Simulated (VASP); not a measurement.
Method: PBEsol GGA, VASP's PBE PAW potentials (set 64) (plane waves; VASP).

VASP input:

### POSCAR
```
Mg2Si
1
   -0.0000000000     3.0826406396     3.0826406396
    3.0826406396    -0.0000000000     3.0826406396
    3.0826406396     3.0826406396     0.0000000000
Mg Si
2 1
Direct
  0.2500000000   0.2500000000   0.2500000000
  0.7500000000   0.7500000000   0.7500000000
  0.0000000000   0.0000000000   0.0000000000
```

INCAR:
```
PSTRESS  =  50   # kbar
LCHARG  =  F
LREAL  =  F   # projection in real space or not
EDIFF  =  1E-6   # SCF stop (eV)
GGA  =  PS   # PBEsol
ISIF  =  3   # ions, shape and volume
EDIFFG  =  -0.02
NELM  =  100   # most electronic steps
IBRION  =  2
SYSTEM  =  Mg2Si
SIGMA  =  0.1
ENCUT  =  500
ALGO  =  Normal
PREC  =  Accurate
NSW  =  40   # most ionic steps
ISMEAR  =  1
LWAVE  =  F
LASPH  =  T
```

### KPOINTS
```
Automatic mesh
0
Gamma
9 9 9
0 0 0
```

POTCAR, in this order: Mg Si (PBE.64 set). Program: vasp_std.

Output

File OSZICAR:
```
       N       E                     dE             d eps       ncg     rms          rms(c)
DAV:   1     0.551563754476E+01    0.55156E+01   -0.28394E+03   560   0.709E+02
DAV:   2    -0.989354285701E+01   -0.15409E+02   -0.14801E+02   824   0.690E+01
DAV:   3    -0.101591463130E+02   -0.26560E+00   -0.26560E+00   728   0.105E+01
DAV:   4    -0.101601781343E+02   -0.10318E-02   -0.10318E-02   904   0.780E-01
DAV:   5    -0.101601788244E+02   -0.69011E-06   -0.68955E-06   736   0.201E-02    0.369E+00
DAV:   6    -0.968408163036E+01    0.47610E+00   -0.10921E+00   584   0.443E+00    0.211E+00
DAV:   7    -0.960473673376E+01    0.79345E-01   -0.39116E-01   744   0.278E+00    0.931E-01
DAV:   8    -0.960178435928E+01    0.29524E-02   -0.87663E-03   664   0.689E-01    0.206E-01
DAV:   9    -0.960175650064E+01    0.27859E-04   -0.18339E-04   824   0.835E-02    0.131E-01
DAV:  10    -0.960177136408E+01   -0.14863E-04   -0.53241E-05   704   0.424E-02    0.637E-02
DAV:  11    -0.960176958078E+01    0.17833E-05   -0.37678E-06   688   0.106E-02    0.173E-02
DAV:  12    -0.960176931544E+01    0.26534E-06   -0.76172E-07   440   0.465E-03
   1 F= -.77734245E+01 E0= -.77735259E+01  d E =-.777342E+01
```

OUTCAR:
```
------------------------ aborting loop because EDIFF is reached ----------------------------------------
  FORCE on cell =-STRESS in cart. coord.  units (eV):
  Direction    XX          YY          ZZ          XY          YZ          ZX
  --------------------------------------------------------------------------------------
  Total        1.8507208      1.8507208      1.8507208      0.0000000      0.0000000     -0.0000000
  in kB       50.6119172     50.6119172     50.6119172      0.0000000      0.0000000     -0.0000000
  external PRESSURE =       0.6119172 kB  Pullay stress =      50.0000000 kB
  volume of cell :       58.59
      direct lattice vectors                 reciprocal lattice vectors
     0.000000000  3.082640640  3.082640640    -0.162198601  0.162198601  0.162198601
     3.082640640  0.000000000  3.082640640     0.162198601 -0.162198601  0.162198601
     3.082640640  3.082640640  0.000000000     0.162198601  0.162198601 -0.162198601
  FREE ENERGIE OF THE ION-ELECTRON SYSTEM (eV)
  ---------------------------------------------------
  free  energy   TOTEN  =        -9.6017693154 eV

  energy  without entropy=       -9.6020738121  energy(sigma->0) =       -9.60187081
  enthalpy is  TOTEN    =        -7.7734244506 eV   P V=        1.8283448649

 reached required accuracy - stopping structural energy minimisation
```
(Selected blocks of OUTCAR.)

The compound is Mg2Si in the antifluorite structure. It was relaxed first under an external pressure of 5 GPa.
